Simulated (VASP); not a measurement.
Method: PBEsol GGA, VASP's PBE PAW potentials (set 64) (plane waves; VASP).

Input for VASP

### INCAR
```
IBRION = 6   ! finite differences
NFREE = 2
NELM = 100   ! most electronic steps
LCHARG = .FALSE.
LREAL = .FALSE.   ! projection in real space or not
GGA = PS   ! PBEsol
ISMEAR = 0   ! Gaussian
NSW = 1
SIGMA = 0.05   ! width (eV)
EDIFF = 1E-7
PREC = Accurate
POTIM = 0.015   ! step
ALGO = Normal   ! blocked Davidson
SYSTEM = Mg2Si
ISIF = 3   ! ions, shape and volume
LWAVE = .FALSE.
ENCUT = 530   ! plane-wave cut-off (eV)
LASPH = .TRUE.   ! aspherical one-centre terms
```

POSCAR:
```
Mg2Si
1
    0.0000000000     3.1615075824     3.1615075824
    3.1615075824     0.0000000000     3.1615075824
    3.1615075824     3.1615075824     0.0000000000
Si Mg
1 2
Direct
  0.0000000000   0.0000000000   0.0000000000
  0.2500000000   0.2500000000   0.2500000000
  0.7500000000   0.7500000000   0.7500000000
```

### KPOINTS
```
Automatic mesh
0
G
6 6 6
0 0 0
```

POTCAR, in this order: Si Mg (PBE.64 set). Program: vasp_std.

The run wrote:

File OUTCAR:
```


   1 f  =    8.450116 THz    53.093646 2PiTHz  281.865534 cm-1    34.946857 meV

   2 f  =    8.450116 THz    53.093646 2PiTHz  281.865534 cm-1    34.946857 meV

   3 f  =    8.450116 THz    53.093646 2PiTHz  281.865534 cm-1    34.946857 meV

   4 f  =    7.740741 THz    48.636511 2PiTHz  258.203333 cm-1    32.013119 meV

   5 f  =    7.740741 THz    48.636511 2PiTHz  258.203333 cm-1    32.013119 meV

   6 f  =    7.740741 THz    48.636511 2PiTHz  258.203333 cm-1    32.013119 meV

   7 f/i=    0.002908 THz     0.018269 2PiTHz    0.096986 cm-1     0.012025 meV

   8 f/i=    0.002908 THz     0.018269 2PiTHz    0.096986 cm-1     0.012025 meV

   9 f/i=    0.002908 THz     0.018269 2PiTHz    0.096986 cm-1     0.012025 meV

 ELASTIC MODULI CONTR FROM IONIC RELAXATION (kBar)
 Direction    XX          YY          ZZ          XY          YZ          ZX
 --------------------------------------------------------------------------------
 XX          -0.0000     -0.0000     -0.0000     -0.0000      0.0000     -0.0000
 YY          -0.0000     -0.0000     -0.0000     -0.0000     -0.0000      0.0000
 ZZ          -0.0000     -0.0000     -0.0000      0.0000     -0.0000     -0.0000
 XY          -0.0000     -0.0000      0.0000    -31.9746      0.0000     -0.0000
 YZ           0.0000     -0.0000     -0.0000      0.0000    -31.9746      0.0000
 ZX          -0.0000      0.0000     -0.0000     -0.0000      0.0000    -31.9746
 --------------------------------------------------------------------------------

 TOTAL ELASTIC MODULI (kBar)
 Direction    XX          YY          ZZ          XY          YZ          ZX
 --------------------------------------------------------------------------------
 XX        1170.1546    265.7658    265.7658     -0.0000     -0.0000     -0.0000
 YY         265.7658   1170.1546    265.7658      0.0000     -0.0000      0.0000
 ZZ         265.7658    265.7658   1170.1546     -0.0000      0.0000     -0.0000
 XY          -0.0000      0.0000     -0.0000    436.6040      0.0000     -0.0000
 YZ          -0.0000     -0.0000      0.0000      0.0000    436.6040      0.0000
 ZX          -0.0000      0.0000     -0.0000     -0.0000      0.0000    436.6040
 --------------------------------------------------------------------------------
```
(Selected blocks of OUTCAR.)

The structure comes from a measured Mg2Si entry (Fm-3m) of the Crystallography Open Database, whose conditions weren't checked. It was relaxed first.
